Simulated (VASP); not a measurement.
Method: PBE GGA, VASP's PBE PAW potentials (set 64) (plane waves; VASP 6.6.1).

A VASP calculation is set up with these files.

### INCAR
```
SYSTEM=MoSe2
ISMEAR=0   # Gaussian
ENCUT=400
GGA=PE
ALGO=Normal   # blocked Davidson
LASPH=.True.   # aspherical one-centre terms
PREC=Accurate
LCHARG=.True.
SIGMA=0.05   # width (eV)
LWAVE=.False.
NELM=100   # most electronic steps
LMAXMIX=4
EDIFF=1E-6
LREAL=.False.   # projection in real space or not
```

### POSCAR
```
MoSe2
1
    1.6598818529     0.9583333732     7.0737501045
   -1.6598818529     0.9583333732     7.0737501045
    0.0000000000    -1.9166667463     7.0737501045
Mo Se
1 2
Direct
  0.6667881352   0.6667881352   0.6667881352
  0.4121669724   0.4121669724   0.4121669724
  0.2547148923   0.2547148923   0.2547148923
```

### KPOINTS
```
Automatic mesh
0
Gamma
7 7 7
0 0 0
```

POTCAR, in this order: Mo_sv Se (PBE.64 set). Program: vasp_std.

Output

**OUTCAR**
```
 ion  position               nearest neighbor table
   1  0.667  0.667  0.667-   2 2.54   2 2.54   2 2.54   3 2.54   3 2.54   3 2.54
   2  0.412  0.412  0.412-   1 2.54   1 2.54   1 2.54
   3  0.255  0.255  0.255-   1 2.54   1 2.54   1 2.54
  LATTYP: Found a trigonal (rhomboedric) cell.
 ALAT       =     7.3288164911
 COS(alpha) =     0.8974072324
 Subroutine PRICEL returns:
 Original cell was already a primitive cell.
 Subroutine GETGRP returns: Found  6 space group operations
The static configuration has the point symmetry C_3v.
The dynamic configuration has the point symmetry C_3v.
 Subroutine INISYM returns: Found  6 space group operations
 Subroutine IBZKPT returns following result:
 Found     44 irreducible k-points:

 Following reciprocal coordinates:
            Coordinates               Weight
  0.000000  0.000000  0.000000      1.000000
  0.142857 -0.000000  0.000000      6.000000
  0.285714 -0.000000  0.000000      6.000000
  0.428571  0.000000  0.000000      6.000000
  0.142857  0.142857  0.000000      6.000000
  0.285714  0.142857  0.000000     12.000000
  0.428571  0.142857  0.000000     12.000000
 -0.428571  0.142857  0.000000     12.000000
 -0.285714  0.142857  0.000000     12.000000
 -0.142857  0.142857  0.000000      6.000000
  0.285714  0.285714  0.000000      6.000000
  0.428571  0.285714  0.000000     12.000000
 -0.428571  0.285714  0.000000     12.000000
 -0.285714  0.285714  0.000000      6.000000
  0.428571  0.428571  0.000000      6.000000
 -0.428571  0.428571  0.000000      6.000000
  0.142857  0.142857  0.142857      2.000000
  0.285714  0.142857  0.142857      6.000000
  0.428571  0.142857  0.142857      6.000000
 -0.428571  0.142857  0.142857      6.000000
 -0.285714  0.142857  0.142857      6.000000
 -0.142857  0.142857  0.142857      6.000000
...
```

File OSZICAR:
```
       N       E                     dE             d eps       ncg     rms          rms(c)
DAV:   1     0.135314159738E+03    0.13531E+03   -0.13472E+04  1832   0.114E+03
DAV:   2    -0.161583360511E+02   -0.15147E+03   -0.14925E+03  2028   0.284E+02
DAV:   3    -0.209669246201E+02   -0.48086E+01   -0.47841E+01  1781   0.472E+01
DAV:   4    -0.210198267542E+02   -0.52902E-01   -0.52787E-01  1914   0.478E+00
DAV:   5    -0.210202572903E+02   -0.43054E-03   -0.43040E-03  1780   0.414E-01    0.171E+01
DAV:   6    -0.204026727602E+02    0.61758E+00   -0.99321E+00  1600   0.194E+01    0.523E+00
DAV:   7    -0.200852894148E+02    0.31738E+00   -0.45459E+00  1569   0.119E+01    0.424E+00
DAV:   8    -0.199847532827E+02    0.10054E+00   -0.49315E-01  1567   0.459E+00    0.107E+00
DAV:   9    -0.199845699189E+02    0.18336E-03   -0.33993E-02  1733   0.115E+00    0.477E-01
DAV:  10    -0.199839185490E+02    0.65137E-03   -0.82507E-03  1520   0.679E-01    0.757E-02
DAV:  11    -0.199839999557E+02   -0.81407E-04   -0.41219E-04  1734   0.152E-01    0.335E-02
DAV:  12    -0.199840369746E+02   -0.37019E-04   -0.83151E-05  1758   0.638E-02    0.274E-02
DAV:  13    -0.199840558081E+02   -0.18833E-04   -0.36878E-05  1506   0.338E-02    0.738E-03
DAV:  14    -0.199840570904E+02   -0.12823E-05   -0.32638E-06  1821   0.113E-02    0.180E-03
DAV:  15    -0.199840571935E+02   -0.10314E-06   -0.17965E-07   748   0.253E-03
   1 F= -.19984057E+02 E0= -.19984057E+02  d E =-.224443E-19
```

File OUTCAR:
```
------------------------ aborting loop because EDIFF is reached ----------------------------------------
  FORCE on cell =-STRESS in cart. coord.  units (eV):
  Direction    XX          YY          ZZ          XY          YZ          ZX
  --------------------------------------------------------------------------------------
  Total        0.0114707      0.0114707      0.0216773     -0.0000000      0.0000000      0.0000000
  in kB        0.2722104      0.2722104      0.5144243     -0.0000000      0.0000000      0.0000000
  external PRESSURE =       0.3529484 kB  Pullay stress =       0.0000000 kB
  volume of cell :       67.51
      direct lattice vectors                 reciprocal lattice vectors
     1.659881853  0.958333373  7.073750105     0.301226258  0.173913036  0.047122577
    -1.659881853  0.958333373  7.073750105    -0.301226258  0.173913036  0.047122577
     0.000000000 -1.916666746  7.073750105     0.000000000 -0.347826072  0.047122577
  FREE ENERGIE OF THE ION-ELECTRON SYSTEM (eV)
  ---------------------------------------------------
  free  energy   TOTEN  =       -19.9840571935 eV

  energy  without entropy=      -19.9840571935  energy(sigma->0) =      -19.98405719
```
(Selected blocks of OUTCAR.)

Without a dispersion term in the relaxation, distances and binding between the weakly bound layers, chains or molecules are unreliable, and so is what depends on them.

The structure comes from a computed database's MoSe2 entry (R3m); how it stands against other phases isn't given here. It was relaxed first.
